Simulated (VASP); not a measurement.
Consider the following.

```yaml
crystal:
  lattice:
    - [0.00000, 2.72347, 2.72347]
    - [2.72347, 0.00000, 2.72347]
    - [2.72347, 2.72347, 0.00000]
  atoms:
    - { symbol: Mg, position: [0.00000, 0.00000, 0.00000] }
    - { symbol: Se, position: [0.50000, 0.50000, 0.50000] }
```

The numbers are results of r2SCAN+rVV10, VASP's PBE PAW potentials (set 64) (plane waves; VASP), not measurements. Run with 400 eV cut-off, 11×11×11 Γ-centred mesh, Gaussian smearing of 0.010 eV, potentials Mg Se.

### Question
Estimate the energy per atom (σ→0).

### Answer

```yaml
energy per atom (σ→0): -10566 meV/atom
```

The structure comes from a measured MgSe entry (Fm-3m) of the Crystallography Open Database, whose conditions weren't checked. It was relaxed first.
